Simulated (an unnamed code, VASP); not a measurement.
# Se (zigzag Se chain): VASP beside the unnamed code, part 2 of 2

Aim: how closely do two programs agree when they are given the same cell, functional and k mesh? The structure shown is the end of the unnamed-code relaxation below.

VASP 6.6.1 and the unnamed code.

So far: Starting point; the unnamed code: relaxation, r2SCAN; VASP: single point, r2SCAN.

### 3. VASP: single point, r2SCAN (continued)

Level of this step: r2SCAN, zero-moment start; plane waves and PAW (Se) (VASP).

Numbers of over 12 decimals in the logs are rounded to 6 here.

From OUTCAR (step 3):

```text
ion  position               nearest neighbor table
   1  0.430  0.500  0.000-   2 2.36   2 2.36
   2  0.570  0.500  0.500-   1 2.36   1 2.36

  LATTYP: Found a simple orthorhombic cell.
 ALAT       =     3.9982207426
 B/A-ratio  =     1.8758343981
 C/A-ratio  =     2.2510012777

 Subroutine GETGRP returns: Found  8 space group operations
 (whereof  4 operations were pure point group operations)

The static configuration has the point symmetry C_2v.
 The point group associated with its full space group is D_2h.

 Found     11 irreducible k-points:

   k-points           NKPTS =     11   k-points in BZ     NKDIM =     11   number of bands    NBANDS=     13

   dimension x,y,z NGX =    70 NGY =   60 NGZ =   32
   dimension x,y,z NGXF=   140 NGYF=  120 NGZF=   64

   ENCUT  =  550.0 eV  40.42 Ry    6.36 a.u.  17.21 14.34  7.65*2*pi/ulx,y,z

   NELECT =      12.0000    total number of electrons

 k-points in reciprocal lattice and weights: Automatic mesh
   0.00000000  0.00000000  0.00000000       0.050
   0.00000000  0.00000000  0.05000000       0.100
   0.00000000  0.00000000  0.10000000       0.100
   0.00000000  0.00000000  0.15000000       0.100
   0.00000000  0.00000000  0.20000000       0.100
   0.00000000  0.00000000  0.25000000       0.100
   0.00000000  0.00000000  0.30000000       0.100
   0.00000000  0.00000000  0.35000000       0.100
   0.00000000  0.00000000  0.40000000       0.100
   0.00000000  0.00000000  0.45000000       0.100
   0.00000000  0.00000000  0.50000000       0.050

 average (electrostatic) potential at core
       1 -66.8676       2 -66.8676

 E-fermi :  -3.5075

 spin component 1
 k-point     1 :       0.0000    0.0000    0.0000
  band No.  band energies     occupation
    ...
      2     -14.0712      1.00000
      3      -9.1580      1.00000
      4      -7.3269      1.00000
      5      -5.4384      1.00000
      6      -5.1040      1.00000
      7      -3.1213      0.00044
      8      -0.7082      0.00000
      9       0.9651      0.00000
     10       2.3000      0.00000
     11       3.0371      0.00000
    ...

 k-point     2 :       0.0000    0.0000    0.0500
  band No.  band energies     occupation
    ...
      2     -14.1328      1.00000
      3      -9.1745      1.00000
      4      -7.3068      1.00000
      5      -5.4741      1.00000
      6      -4.9716      1.00000
      7      -3.1516      0.00081
      8      -0.7377      0.00000
      9       1.0084      0.00000
     10       2.3322      0.00000
     11       3.0601      0.00000
    ...

 k-point     3 :       0.0000    0.0000    0.1000
  band No.  band energies     occupation
    ...
      2     -14.3120      1.00000
      3      -9.2070      1.00000
      4      -7.2467      1.00000
      5      -5.5808      1.00000
      6      -4.5986      1.00000
      7      -3.2422      0.00493
      8      -0.8062      0.00000
      9       1.1257      0.00000
     10       2.4261      0.00000
     11       3.1282      0.00000
    ...

 k-point     4 :       0.0000    0.0000    0.1500
  band No.  band energies     occupation
    ...
      2     -14.5926      1.00000
      3      -9.2221      1.00000
      4      -7.1472      1.00000
      5      -5.7559      1.00000
      6      -4.0404      0.99998
      7      -3.3920      0.09022
      8      -0.8725      0.00000
      9       1.2940      0.00000
     10       2.5748      0.00000
     11       3.2394      0.00000
    ...

 k-point     5 :       0.0000    0.0000    0.2000
  band No.  band energies     occupation
    ...
      2     -14.9513      1.00000
      3      -9.1941      1.00000
      4      -7.0091      1.00000
      5      -5.9930      1.00000
      6      -3.5975      0.85816
      7      -3.3567      0.04670
      8      -0.9028      0.00000
      9       1.4991      0.00000
     10       2.7717      0.00000
     11       3.3868      0.00000
    ...

 k-point     6 :       0.0000    0.0000    0.2500
  band No.  band energies     occupation
    ...
      2     -15.3629      1.00000
      3      -9.1122      1.00000
      4      -6.8336      1.00000
      5      -6.2809      1.00000
      6      -3.8523      0.99899
      7      -2.6035      0.00000
      8      -0.8797      0.00000
      9       1.7354      0.00000
     10       3.0125      0.00000
     11       3.5404      0.00000
    ...

  Total       -0.0117379      0.1175197     -0.0295043      0.0000000      0.0000000      0.0000000
  in kB       -0.0696837      0.6976709     -0.1751559      0.0000000      0.0000000      0.0000000
  external PRESSURE =       0.1509438 kB  Pullay stress =       0.0000000 kB

  energy-cutoff  :      550.00
  volume of cell :      269.88
      direct lattice vectors                 reciprocal lattice vectors
     9.000000000  0.000000000  0.000000000     0.111111111  0.000000000  0.000000000
     0.000000000  7.500000000  0.000000000     0.000000000  0.133333333  0.000000000
     0.000000000  0.000000000  3.998220743     0.000000000  0.000000000  0.250111253

 POSITION                                       TOTAL-FORCE (eV/Angst)
 -----------------------------------------------------------------------------------
      3.86925      3.75000      0.00000         0.004607      0.000000      0.000000
      5.13075      3.75000      1.99911        -0.004607      0.000000      0.000000
 -----------------------------------------------------------------------------------
    total drift:                               -0.000000     -0.000000      0.000000

  FREE ENERGIE OF THE ION-ELECTRON SYSTEM (eV)
  ---------------------------------------------------
  free  energy   TOTEN  =       -27.8369598178 eV

  energy  without entropy=      -27.8274803633  energy(sigma->0) =      -27.83222009

 total charge
# of ion       s       p       d       tot
------------------------------------------
    1        1.507   2.212   0.056   3.775
    2        1.507   2.212   0.056   3.775
--------------------------------------------------
tot          3.014   4.423   0.112   7.549

 magnetization (x)
# of ion       s       p       d       tot
------------------------------------------
    1        0.000   0.000  -0.000   0.000
    2        0.000   0.000  -0.000   0.000
--------------------------------------------------
tot          0.000   0.000  -0.000   0.000

[... 6 further parts left out ...]
```

### 4. Comparison

Known differences besides the potentials themselves: VASP keeps PBE cores, the unnamed code makes them for the functional; the data sets hold 32 valence electrons in the unnamed code (on its default PAW (the set named soft_2) files) and 12 in VASP; the cutoff is 500 eV in the unnamed code and 550 eV in VASP; the unnamed code's pressure holds a Pulay correction, VASP's none. Total energies have different zeros and are not compared.

The two programs side by side:

| quantity | unnamed code | VASP | difference |
| --- | --- | --- | --- |
| pressure (GPa) | 0.02 | 0.02 | 0.00 |

### 5. Outcome

| Item | Value |
| --- | --- |
| difference in pressure (single point, r2SCAN) | 0.0048 GPa |

**Reading.** The difference in pressure is 0.0048 GPa (single point, r2SCAN), within the 1 GPa picked in this series as the mark of a large difference. The data sets hold unlike numbers of valence electrons (32 in the unnamed code and 12 in VASP), so part of the differences may come from the potentials. How closely two codes agree says nothing of how well the functional describes the real material.

Measured cost of the runs behind these results (r2SCAN, spin-polarised, Se, 2 atoms, k-mesh 1×1×20), on shared hosts:

| program | run | cutoff | hardware | wall time |
| --- | --- | --- | --- | --- |
| VASP | SCF | 550 eV | 2 MPI ranks of Intel Xeon Platinum 8375C at 2.90GHz (Ice Lake) | not given |
| unnamed code | cell relaxation | 500 eV | 4 threads of Arm Neoverse V1 | 44 s |

[Lines on the potential files, build, host, timing and source positions are cut from VASP's logs without a mark.]

[Logs are printed without paths, hosts, clocks, repeated set-up lines and the standing remarks that a program may print on its own settings, such as how far it seeks lower states.]

[Hosts, paths, dates, database ids (printed as entryN), source tags and the programs' standing remarks are cut or masked in the printed files.]

[VASP runs that did not converge can be left out without a line of their own.]
